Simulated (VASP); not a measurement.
# Mg3C (P6/mmm) in VASP: a series of runs, part 2 of 3

VASP 6.6.1. Earlier steps stand in the parts before.

## Step 4: Single point, PBE (species swapped into the Li3N type (P6/mmm, No. 191))

INCAR

```
PREC = Accurate
ENCUT = 520
EDIFF = 1E-6
ISMEAR = 0
SIGMA = 0.1
LREAL = False
LASPH = True
NELM = 60
ALGO = Normal
ISIF = 2
LWAVE = False
LCHARG = True
GGA = PE
LELF = True
LVHAR = True
NBANDS = 13
```

KPOINTS

```
regular mesh
0
Gamma
  6 6 4
```

POSCAR

```
Mg3C
1.0
    4.4100985483     -0.0000000031      0.0000000000
   -2.2050492715      3.8192573775      0.0000000000
    0.0000000000      0.0000000000      4.3009370563
Mg C
3 1
Direct
    0.0000000000      0.0000000000      0.5000000000
    0.3333333333      0.6666666667      0.0000000000
    0.6666666667      0.3333333333      0.0000000000
    0.0000000000      0.0000000000      0.0000000000
```

Potentials or basis: VASP PAW PBE potentials, release 64 (Mg, C).

Launch:

```sh
$ cat potpaw_PBE.64/Mg/POTCAR potpaw_PBE.64/C/POTCAR > POTCAR
$ mpirun -np 1 vasp_std > vasp.out
```

OUTCAR:

```text
PREC = Accurate
   ENCUT = 520
   EDIFF = 1E-6
   ISMEAR = 0
   LREAL = False
   LASPH = True
   NELM = 60
   ISIF = 2
   GGA = PE

 ion  position               nearest neighbor table
   1  0.000  0.000  0.500-   4 2.15   4 2.15   2 3.33   2 3.33   3 3.33   3 3.33   2 3.33   2 3.33
                             3 3.33   3 3.33   3 3.33   3 3.33   2 3.33   2 3.33
   2  0.333  0.667  0.000-   3 2.55   3 2.55   4 2.55   4 2.55   4 2.55   3 2.55   1 3.33   1 3.33
                             1 3.33   1 3.33   1 3.33   1 3.33
   3  0.667  0.333  0.000-   2 2.55   2 2.55   4 2.55   4 2.55   4 2.55   2 2.55   1 3.33   1 3.33
                             1 3.33   1 3.33   1 3.33   1 3.33
   4  0.000  0.000  0.000-   1 2.15   1 2.15   3 2.55   2 2.55   2 2.55   3 2.55   3 2.55   2 2.55

  LATTYP: Found a hexagonal cell.
 ALAT       =     4.4100985483
 C/A-ratio  =     0.9752473803

  Lattice vectors:

 A1 = (   4.4100985483,  -0.0000000031,   0.0000000000)
 A2 = (  -2.2050492715,   3.8192573775,   0.0000000000)
 A3 = (   0.0000000000,   0.0000000000,   4.3009370563)

Analysis of symmetry for initial positions (statically):
=====================================================================
 Subroutine PRICEL returns:
[... 193 lines left out ...]
     12      10.5768      0.00000
     13      12.2002      0.00000
[... 306 lines left out ...]
  band No.  band energies     occupation
      1      -6.6493      2.00000
      2      -0.9726      2.00000
      3      -0.9726      2.00000
      4      -0.3192      2.00000
      5       2.3014      2.00000
      6       2.3014      2.00000
      7       6.4958      0.00000
      8       6.4958      0.00000
      9       7.0294      0.00000
     10       7.5333      0.00000
     11      11.6335      0.00000
     12      11.6335      0.00000
     13      13.7487      0.00000

------------------------ aborting loop because EDIFF is reached ----------------------------------------

  FORCE on cell =-STRESS in cart. coord.  units (eV):
  Direction    XX          YY          ZZ          XY          YZ          ZX
  --------------------------------------------------------------------------------------
  -------------------------------------------------------------------------------------
  Total        0.0048650      0.0048650     -0.0528779     -0.0000000     -0.0000000      0.0000000
  in kB        0.1075985      0.1075985     -1.1694850     -0.0000000     -0.0000000      0.0000000
  external PRESSURE =      -0.3180960 kB  Pullay stress =       0.0000000 kB

 VOLUME and BASIS-vectors are now :
 -----------------------------------------------------------------------------
  energy-cutoff  :      520.00
  volume of cell :       72.44
      direct lattice vectors                 reciprocal lattice vectors
     4.410098548 -0.000000003  0.000000000     0.226752303  0.130915503  0.000000000
    -2.205049272  3.819257378  0.000000000     0.000000000  0.261831006  0.000000000
     0.000000000  0.000000000  4.300937056     0.000000000  0.000000000  0.232507471

 POSITION                                       TOTAL-FORCE (eV/Angst)
 -----------------------------------------------------------------------------------
      0.00000      0.00000      2.15047         0.000000      0.000000      0.000000
      0.00000      2.54617      0.00000        -0.000000      0.000000     -0.000000
      2.20505      1.27309      0.00000         0.000000     -0.000000      0.000000
      0.00000      0.00000      0.00000         0.000000      0.000000      0.000000
 -----------------------------------------------------------------------------------
    total drift:                               -0.000000     -0.000000     -0.000000

  FREE ENERGIE OF THE ION-ELECTRON SYSTEM (eV)
  ---------------------------------------------------
  free  energy   TOTEN  =       -11.1708714086 eV

  energy  without entropy=      -11.1651707180  energy(sigma->0) =      -11.16802106
```

OSZICAR:

```text
N       E                     dE             d eps       ncg     rms          rms(c)
DAV:   1     0.123057537997E+02    0.12306E+02   -0.36116E+03   546   0.611E+02
DAV:   2    -0.114118776566E+02   -0.23718E+02   -0.21785E+02   698   0.822E+01
DAV:   3    -0.141560477589E+02   -0.27442E+01   -0.27133E+01   691   0.246E+01
DAV:   4    -0.141938293517E+02   -0.37782E-01   -0.37772E-01   646   0.362E+00
DAV:   5    -0.141941830289E+02   -0.35368E-03   -0.35367E-03   696   0.341E-01    0.809E+00
DAV:   6    -0.113825262515E+02    0.28117E+01   -0.24034E+01   697   0.176E+01    0.332E+00
DAV:   7    -0.112089086013E+02    0.17362E+00   -0.10850E+00   584   0.466E+00    0.169E+00
DAV:   8    -0.112185082622E+02   -0.95997E-02   -0.53558E-01   611   0.401E+00    0.178E+00
DAV:   9    -0.111727894530E+02    0.45719E-01   -0.97252E-02   616   0.147E+00    0.481E-01
DAV:  10    -0.111708875059E+02    0.19019E-02   -0.68331E-03   685   0.438E-01    0.343E-02
DAV:  11    -0.111708717095E+02    0.15796E-04   -0.83365E-05   646   0.553E-02    0.142E-02
DAV:  12    -0.111708729157E+02   -0.12062E-05   -0.28205E-06   671   0.969E-03    0.150E-02
DAV:  13    -0.111708713991E+02    0.15166E-05   -0.49165E-06   641   0.112E-02    0.532E-04
DAV:  14    -0.111708714086E+02   -0.94889E-08   -0.63647E-08   368   0.142E-03
   1 F= -.11170871E+02 E0= -.11168021E+02  d E =-.570069E-02
```

stdout:

```text
POSCAR found type information on POSCAR MgC
 POSCAR found :  2 types and       4 ions
 scaLAPACK will be used
 LDA part: xc-table for (Slater+PW92), standard interpolation
 POSCAR, INCAR and KPOINTS ok, starting setup
 FFT: planning ... GRIDC
 FFT: planning ... GRID_SOFT
 FFT: planning ... GRID
 WAVECAR not read
 entering main loop
```

Run time: 11 s. Hardware: 1 thread of Intel Xeon 6975P-C (Granite Rapids), shared host; peak memory 0.18 GiB.

Results:

```yaml
Free_energy: -11.1709 eV
Pressure: 0.0 GPa
Band_gap_on_the_k_mesh: none (metal or under the smearing width)
```

Caveat: the k mesh is coarse (spacing up to 0.37 Å⁻¹), so the values aren't converged.

## Step 5: Relaxation of cell and atoms, PBE (species swapped into the Li3N type (P6/mmm, No. 191))

INCAR

```
SYSTEM = Mg3C
PREC     = Accurate       ! precision mode
ENCUT    = 600            ! plane-wave cutoff, eV
EDIFF    = 1E-6           ! SCF threshold, eV
ISMEAR   = 0              ! smearing method
SIGMA    = 0.1            ! smearing width, eV
LREAL    = .False.        ! projectors in reciprocal space
LASPH    = .True.         ! aspherical terms in the spheres
NELM     = 60             ! most SCF steps
ALGO     = Fast           ! electronic algorithm
ISIF     = 3              ! what is computed and relaxed
LWAVE    = .False.        ! write WAVECAR
LCHARG   = .False.        ! write CHGCAR
GGA      = PE             ! functional
IBRION   = 2              ! ionic algorithm
NSW      = 90             ! ionic steps
EDIFFG   = -0.04          ! ionic threshold
```

KPOINTS

```
regular mesh
0
Gamma
  6 6 4
  0 0 0
```

POSCAR

```
Mg3C
1.0
    4.1609737300      0.0000000000      0.0000000000
   -2.0804868600      3.6035089500      0.0000000000
    0.0000000000      0.0000000000      4.3914756500
Mg C
3 1
Direct
    0.0000000000      0.0000000000      0.5000000000
    0.3333333300      0.6666666700      0.0000000000
    0.6666666700      0.3333333300      0.0000000000
    0.0000000000      0.0000000000      0.0000000000
```

Potentials or basis: VASP PAW PBE potentials, release 64 (Mg, C).

Launch:

```sh
$ cat potpaw_PBE.64/Mg/POTCAR potpaw_PBE.64/C/POTCAR > POTCAR
$ mpirun -np 1 vasp_std > vasp.out
```

OUTCAR:

```text
SYSTEM = Mg3C
   PREC = Accurate
   ENCUT = 600
   EDIFF = 1E-6
   ISMEAR = 0
   LREAL = .False.
   LASPH = .True.
   NELM = 60
   ISIF = 3
   GGA = PE
   IBRION = 2
   NSW = 90
   EDIFFG = -0.04

 ion  position               nearest neighbor table
   1  0.000  0.000  0.500-   4 2.20   4 2.20   2 3.25   2 3.25   3 3.25   3 3.25   2 3.25   2 3.25
                             3 3.25   3 3.25   3 3.25   3 3.25   2 3.25   2 3.25
   2  0.333  0.667  0.000-   3 2.40   4 2.40   3 2.40   4 2.40   4 2.40   3 2.40   1 3.25   1 3.25
                             1 3.25   1 3.25   1 3.25   1 3.25
   3  0.667  0.333  0.000-   2 2.40   4 2.40   2 2.40   4 2.40   4 2.40   2 2.40   1 3.25   1 3.25
                             1 3.25   1 3.25   1 3.25   1 3.25
   4  0.000  0.000  0.000-   1 2.20   1 2.20   3 2.40   2 2.40   2 2.40   3 2.40   3 2.40   2 2.40

  LATTYP: Found a hexagonal cell.
 ALAT       =     4.1609737300
 C/A-ratio  =     1.0553961488

  Lattice vectors:

 A1 = (   4.1609737300,   0.0000000000,   0.0000000000)
 A2 = (  -2.0804868600,   3.6035089500,   0.0000000000)
 A3 = (   0.0000000000,   0.0000000000,   4.3914756500)

Analysis of symmetry for initial positions (statically):
=====================================================================
 Subroutine PRICEL returns:
 Original cell was already a primitive cell.

 Routine SETGRP: Setting up the symmetry group for a
[... 167 lines left out ...]
  ext. energy  EPLUGINS =         0.00000000
  ---------------------------------------------------
  free energy    TOTEN  =       -11.01932487 eV

  energy without entropy =      -11.01359158  energy(sigma->0) =      -11.01645823

------------------------ aborting loop because EDIFF is reached ----------------------------------------

  FORCE on cell =-STRESS in cart. coord.  units (eV):
  Direction    XX          YY          ZZ          XY          YZ          ZX
  --------------------------------------------------------------------------------------
  -------------------------------------------------------------------------------------
  Total        2.7683112      2.7683112      0.3182010      0.0000000      0.0000000      0.0000000
  in kB       67.3588138     67.3588137      7.7424979      0.0000001      0.0000000      0.0000000
  external PRESSURE =      47.4867085 kB  Pullay stress =       0.0000000 kB
[... 177 lines left out ...]
--------------------------------------- Ionic step        6  -------------------------------------------

 number of electron      10.0000000 magnetization

 Free energy of the ion-electron system (eV)
  ---------------------------------------------------
  ext. energy  EPLUGINS =         0.00000000
  ---------------------------------------------------
  free energy    TOTEN  =       -11.17039566 eV

  energy without entropy =      -11.16472024  energy(sigma->0) =      -11.16755795

 E-fermi :   3.3529     XC(G=0):  -8.9096

 val. band max:        3.1336666589   @ k =   0.1667   0.1667   0.2500
 cond. band min:       3.4067141891   @ k =   0.3333   0.3333   0.2500
 fundamental gap:      0.2730475301
 Fermi energy:         3.3529490132

 k-point     1 :       0.0000    0.0000    0.0000
  band No.  band energies     occupation
      1      -7.6731      2.00000
      2       0.2458      2.00000
      3       0.6202      2.00000
      4       1.0032      2.00000
      5       1.0032      2.00000
      6       5.1215      0.00000
      7       5.1215      0.00000
      8       5.5971      0.00000
      9       7.5240      0.00000
[... 269 lines left out ...]
  FREE ENERGIE OF THE ION-ELECTRON SYSTEM (eV)
  ---------------------------------------------------
  free  energy   TOTEN  =       -11.1703956562 eV

  energy  without entropy=      -11.1647202397  energy(sigma->0) =      -11.16755795

 reached required accuracy - stopping structural energy minimisation
```

CONTCAR:

```text
Mg3C
   1.00000000000000
     4.4078504658328566    0.0000000003458746    0.0000000000000000
    -2.2039252273202345    3.8173104738269314    0.0000000000000000
     0.0000000000000000    0.0000000000000000    4.2991495406691724
  Mg              C
     3     1
Direct
     0.0000000000000000    0.0000000000000000    0.5000000000000000
     0.3333333300000021    0.6666666699999979    0.0000000000000000
     0.6666666699999979    0.3333333300000021    0.0000000000000000
     0.0000000000000000    0.0000000000000000    0.0000000000000000

  0.00000000E+00  0.00000000E+00  0.00000000E+00
  0.00000000E+00  0.00000000E+00  0.00000000E+00
  0.00000000E+00  0.00000000E+00  0.00000000E+00
  0.00000000E+00  0.00000000E+00  0.00000000E+00
```

Run time: 36 s. Hardware: 1 thread of Intel Xeon 6975P-C (Granite Rapids), shared host; peak memory 0.21 GiB.

What came out:

* Free energy: -11.1704 eV
* Relaxed volume: 18.08 Å³/atom
* Relaxed cell: a = 4.408 Å, b = 4.408 Å, c = 4.299 Å, α = 90.00°, β = 90.00°, γ = 120.00°
* Space group after relaxing (to 0.05 Å): P6/mmm (No. 191)
* Energy gained by relaxing: 37.8 meV/atom
* Ionic steps: 6
* Pressure after relaxing: 0.0 GPa
* Band gap on the k mesh: none (metal or under the smearing width)

Stress tensor (GPa, compression positive):
```
 0.07  0.00  0.00
 0.00  0.07  0.00
 0.00  0.00 -0.05
```

Step by step:
| step | energy change (eV) | largest force (eV/Å) | pressure (GPa) | volume (Å³) |
| --- | --- | --- | --- | --- |
| 1 | 0.0000 | 0.0000 | 4.75 | 65.85 |
| 2 | -0.1169 | 0.0000 | 0.69 | 70.59 |
| 3 | -0.1293 | 0.0000 | -1.24 | 73.60 |
| 4 | -0.1300 | 0.0000 | -0.92 | 73.06 |
| 5 | -0.1486 | 0.0000 | -0.31 | 72.57 |
| 6 | -0.1511 | 0.0000 | 0.03 | 72.34 |

Final structure:
```xyz
4
Lattice="4.4079 0.0000 0.0000 -2.2039 3.8173 0.0000 0.0000 0.0000 4.2991" Properties=species:S:1:pos:R:3 pbc="T T T"
Mg    0.0000    0.0000    2.1496
Mg    0.0000    2.5449    0.0000
Mg    2.2039    1.2724    0.0000
C     0.0000    0.0000    0.0000
```

[end of part 2 of 3]
